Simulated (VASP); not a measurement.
Computed with PBEsol GGA, VASP's PBE PAW potentials (set 64) (plane waves; VASP).

VASP ran on this input.

**POSCAR**
```
Mg
1.0
  1.6050000000  -2.7799420000   0.0000000000
  1.6050000000   2.7799420000   0.0000000000
  0.0000000000   0.0000000000   5.2100000000
Mg
2
Cartesian
  1.6050000000   0.9266491866   1.3025000000
  1.6050000000  -0.9266491866   3.9075000000
```

### INCAR
```
ALGO=Normal
EDIFF=1E-6
EDIFFG=-0.01
ENCUT=520
GGA=PS
IBRION=2
ISIF=3
ISMEAR=1
LASPH=.TRUE.
LCHARG=.FALSE.
LREAL=.FALSE.
LWAVE=.FALSE.
NELM=100
NSW=60
PREC=Accurate
SIGMA=0.1
SYSTEM=Mg
```

### KPOINTS
```
Automatic mesh
0
Gamma
12 12 7
0 0 0
```

POTCAR, in this order: Mg (PBE.64 set). Program: vasp_std.

Output of the run:

OUTCAR:
```
 ion  position               nearest neighbor table
   1  0.333  0.667  0.250-   2 3.20   2 3.20   2 3.20   2 3.20   2 3.20   2 3.20
   2  0.667  0.333  0.750-   1 3.20   1 3.20   1 3.20   1 3.20   1 3.20   1 3.20
  LATTYP: Found a hexagonal cell.
 ALAT       =     3.2100003930
 C/A-ratio  =     1.6230527608
 Subroutine PRICEL returns:
 Original cell was already a primitive cell.
 Subroutine GETGRP returns: Found 24 space group operations
The static configuration has the point symmetry D_3d.
 The point group associated with its full space group is D_6h.
The dynamic configuration has the point symmetry D_3d.
 Subroutine INISYM returns: Found 24 space group operations
 Subroutine IBZKPT returns following result:
 Found     76 irreducible k-points:

 Following reciprocal coordinates:
            Coordinates               Weight
  0.000000  0.000000  0.000000      1.000000
  0.083333  0.000000  0.000000      6.000000
  0.166667  0.000000  0.000000      6.000000
  0.250000  0.000000  0.000000      6.000000
  0.333333  0.000000  0.000000      6.000000
  0.416667  0.000000  0.000000      6.000000
  0.500000  0.000000  0.000000      3.000000
  0.083333  0.083333  0.000000      6.000000
  0.166667  0.083333  0.000000     12.000000
  0.250000  0.083333  0.000000     12.000000
  0.333333  0.083333  0.000000     12.000000
  0.416667  0.083333  0.000000     12.000000
  0.166667  0.166667  0.000000      6.000000
  0.250000  0.166667  0.000000     12.000000
  0.333333  0.166667  0.000000     12.000000
  0.416667  0.166667  0.000000      6.000000
  0.250000  0.250000  0.000000      6.000000
  0.333333  0.250000  0.000000     12.000000
  0.333333  0.333333  0.000000      2.000000
  0.000000  0.000000  0.142857      2.000000
  0.083333  0.000000  0.142857     12.000000
  0.166667  0.000000  0.142857     12.000000
  0.250000  0.000000  0.142857     12.000000
  0.333333  0.000000  0.142857     12.000000
  0.416667  0.000000  0.142857     12.000000
  0.500000  0.000000  0.142857      6.000000
  0.083333  0.083333  0.142857     12.000000
  0.166667  0.083333  0.142857     24.000000
  0.250000  0.083333  0.142857     24.000000
  0.333333  0.083333  0.142857     24.000000
  0.416667  0.083333  0.142857     24.000000
  0.166667  0.166667  0.142857     12.000000
  0.250000  0.166667  0.142857     24.000000
  0.333333  0.166667  0.142857     24.000000
  0.416667  0.166667  0.142857     12.000000
  0.250000  0.250000  0.142857     12.000000
  0.333333  0.250000  0.142857     24.000000
  0.333333  0.333333  0.142857      4.000000
  0.000000  0.000000  0.285714      2.000000
  0.083333  0.000000  0.285714     12.000000
   k-points           NKPTS =     76   k-points in BZ     NKDIM =     76   number of bands    NBANDS=      6
   number of dos      NEDOS =    301   number of ions     NIONS =      2
   total plane-waves  NPLWV =  23040
   dimension x,y,z NGX =    24 NGY =   24 NGZ =   40
   dimension x,y,z NGXF=    48 NGYF=   48 NGZF=   80
   ions per type =               2
   PREC   = accura    normal or accurate (medium, high low for compatibility)
   ISTART =      0    job   : 0-new  1-cont  2-samecut
   ICHARG =      2    charge: 1-file 2-atom 10-const
   ISPIN  =      1    spin polarized calculation?
   LNONCOLLINEAR =      F non collinear calculations
   LSORBIT =      F    spin-orbit coupling
   INIWAV =      1    electr: 0-lowe 1-rand  2-diag
   ENCUT  =  520.0 eV  38.22 Ry    6.18 a.u.   5.97  5.97  9.69*2*pi/ulx,y,z
   NELM   =    100;   NELMIN=  2; NELMDL= -5     # of ELM steps
   EDIFF  = 0.1E-05   stopping-criterion for ELM
   LREAL  =      F    real-space projection
...
```

File OSZICAR:
```
       N       E                     dE             d eps       ncg     rms          rms(c)
DAV:   1    -0.751159436578E+00   -0.75116E+00   -0.12678E+03   918   0.464E+02
DAV:   2    -0.343937626995E+01   -0.26882E+01   -0.24013E+01  1242   0.275E+01
DAV:   3    -0.346121898250E+01   -0.21843E-01   -0.21792E-01  1290   0.311E+00
DAV:   4    -0.346128296546E+01   -0.63983E-04   -0.63983E-04  1260   0.140E-01
DAV:   5    -0.346128332882E+01   -0.36337E-06   -0.36304E-06  1326   0.812E-03    0.973E-01
DAV:   6    -0.345077123112E+01    0.10512E-01   -0.65218E-04  1152   0.244E-01    0.620E-01
DAV:   7    -0.344107803493E+01    0.96932E-02   -0.27170E-03  1032   0.444E-01    0.323E-02
DAV:   8    -0.344108313668E+01   -0.51017E-05   -0.14922E-05  1464   0.352E-02    0.636E-03
DAV:   9    -0.344108257693E+01    0.55975E-06   -0.94274E-07  1020   0.600E-03
   1 F= -.34410826E+01 E0= -.34408127E+01  d E =-.344108E+01
       N       E                     dE             d eps       ncg     rms          rms(c)
DAV:   1    -0.344828380766E+01   -0.72007E-02   -0.27112E-02  1212   0.106E+00    0.543E-02
DAV:   2    -0.344823572778E+01    0.48080E-04   -0.97512E-05  1074   0.749E-02    0.346E-02
DAV:   3    -0.344819688610E+01    0.38842E-04   -0.10472E-05  1206   0.216E-02    0.159E-03
DAV:   4    -0.344819655384E+01    0.33226E-06   -0.12164E-07   720   0.253E-03
   2 F= -.34481966E+01 E0= -.34481625E+01  d E =-.711398E-02
       N       E                     dE             d eps       ncg     rms          rms(c)
DAV:   1    -0.344895200457E+01   -0.75512E-03   -0.46667E-03  1218   0.442E-01    0.210E-02
DAV:   2    -0.344894551381E+01    0.64908E-05   -0.16274E-05  1074   0.308E-02    0.134E-02
DAV:   3    -0.344894090081E+01    0.46130E-05   -0.10724E-06  1014   0.806E-03    0.613E-04
DAV:   4    -0.344894077739E+01    0.12342E-06   -0.19393E-08   570   0.110E-03
   3 F= -.34489408E+01 E0= -.34489972E+01  d E =-.785820E-02
       N       E                     dE             d eps       ncg     rms          rms(c)
DAV:   1    -0.344923447984E+01   -0.29358E-03   -0.10879E-03  1260   0.182E-01    0.999E-03
DAV:   2    -0.344923307228E+01    0.14076E-05   -0.56267E-06  1032   0.182E-02    0.619E-03
DAV:   3    -0.344923186743E+01    0.12048E-05   -0.14633E-06   798   0.525E-03    0.163E-04
DAV:   4    -0.344923186660E+01    0.82944E-09   -0.32346E-08   528   0.141E-03
   4 F= -.34492319E+01 E0= -.34493595E+01  d E =-.291089E-03
       N       E                     dE             d eps       ncg     rms          rms(c)
DAV:   1    -0.344930528444E+01   -0.73417E-04   -0.51750E-04  1254   0.126E-01    0.833E-03
DAV:   2    -0.344930413734E+01    0.11471E-05   -0.27858E-06  1026   0.127E-02    0.516E-03
DAV:   3    -0.344930324254E+01    0.89481E-06   -0.94348E-07   684   0.417E-03
   5 F= -.34493032E+01 E0= -.34494495E+01  d E =-.362465E-03
```

### OUTCAR
```
------------------------ aborting loop because EDIFF is reached ----------------------------------------
  FORCE on cell =-STRESS in cart. coord.  units (eV):
  Direction    XX          YY          ZZ          XY          YZ          ZX
  --------------------------------------------------------------------------------------
  Total        0.0135269      0.0135269      0.0008785      0.0000000      0.0000000      0.0000000
  in kB        0.4827486      0.4827487      0.0313529      0.0000000      0.0000000      0.0000000
  external PRESSURE =       0.3322834 kB  Pullay stress =       0.0000000 kB
  volume of cell :       44.89
      direct lattice vectors                 reciprocal lattice vectors
     1.595439625 -2.763382937 -0.000000000     0.313393244 -0.180937645 -0.000000000
     1.595439625  2.763382937 -0.000000000     0.313393244  0.180937645 -0.000000000
     0.000000000 -0.000000000  5.091397296     0.000000000 -0.000000000  0.196409736
 POSITION                                       TOTAL-FORCE (eV/Angst)
 -----------------------------------------------------------------------------------
      1.59544      0.92113      1.27285         0.000000      0.000000      0.000000
      1.59544     -0.92113      3.81855        -0.000000     -0.000000      0.000000
 -----------------------------------------------------------------------------------
    total drift:                                0.000001     -0.000006      0.000001
  FREE ENERGIE OF THE ION-ELECTRON SYSTEM (eV)
  ---------------------------------------------------
  free  energy   TOTEN  =        -3.4493032425 eV

  energy  without entropy=       -3.4497419152  energy(sigma->0) =       -3.44944947

 reached required accuracy - stopping structural energy minimisation
```
(Selected blocks of OUTCAR.)

File CONTCAR:
```
Mg
   1.00000000000000
     1.5954396252413328   -2.7633829369935241   -0.0000000000000000
     1.5954396252413328    2.7633829369935241   -0.0000000000000000
     0.0000000000000000   -0.0000000000000000    5.0913972962084042
  Mg
     2
Direct
     0.3333330000000032    0.6666669999999968    0.2500000000000000
     0.6666669999999968    0.3333330000000032    0.7500000000000000
```

Energy and stress use the plane-wave basis of the starting cell.

The compound is Mg in the hcp structure. This run relaxes it on a single k-mesh. The c/a ratio of Mg is soft and sensitive to k-mesh and smearing, so its fall here shouldn't be taken as a converged PBEsol result. Symmetry was kept, so distortions that lower it aren't found.
